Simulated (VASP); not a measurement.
The input files of a VASP run:

**POSCAR**
```
Mo
1
   -1.6116013979     1.5800013705     1.5800013705
    1.6116013979    -1.5800013705     1.5800013705
    1.6116013979     1.5800013705    -1.5800013705
Mo
1
Direct
  0.0000000000   0.0000000000   0.0000000000
```

INCAR:
```
SYSTEM  =  Mo
PREC  =  Accurate; ENCUT  =  480; LREAL  =  .FALSE.
LASPH  =  .TRUE.
EDIFF  =  1E-7; NELM  =  100; ALGO  =  Normal
LMAXMIX  =  4
ISMEAR  =  1; SIGMA  =  0.1
GGA  =  PE
ISIF  =  2
LWAVE  =  .FALSE.; LCHARG  =  .FALSE.
```

**KPOINTS**
```
Regular mesh
0
Gamma
16 16 16
```

POTCAR, in this order: Mo_sv (PBE.64 set). Program: vasp_std.

Question: Translate this PBE calculation to the unnamed code.

Answer: One equivalent input (not run):
Unnamed-code input:
```yaml
crystal:
  lattice:
    - [-1.6116014, 1.5800014, 1.5800014]
    - [1.6116014, -1.5800014, 1.5800014]
    - [1.6116014, 1.5800014, -1.5800014]
  atoms:
    - { symbol: Mo, position: [0.0000000, 0.0000000, 0.0000000] }
kpoints:
  mp_grid: { grid: [16, 16, 16] }
hamiltonian:
  xc: pbe
  pseudopotentials: { kind: paw }
scf:
  occupations: { method: methfessel_paxton, width: 0.1 }
  max_iter: 100
output: { forces: true, stress: true, eigenvalues: true }
```
What does not carry over: each code has its own PAW files, so the cut-off isn't converted (ENCUT is set for VASP's; basis.ecutwfc is left out, and the unnamed code then takes the one that its files recommend); the unnamed code stops its SCF on the density residual and VASP on the energy change (EDIFF).

The compound is Mo in the bcc structure. This cell was strained or had an atom moved on purpose.
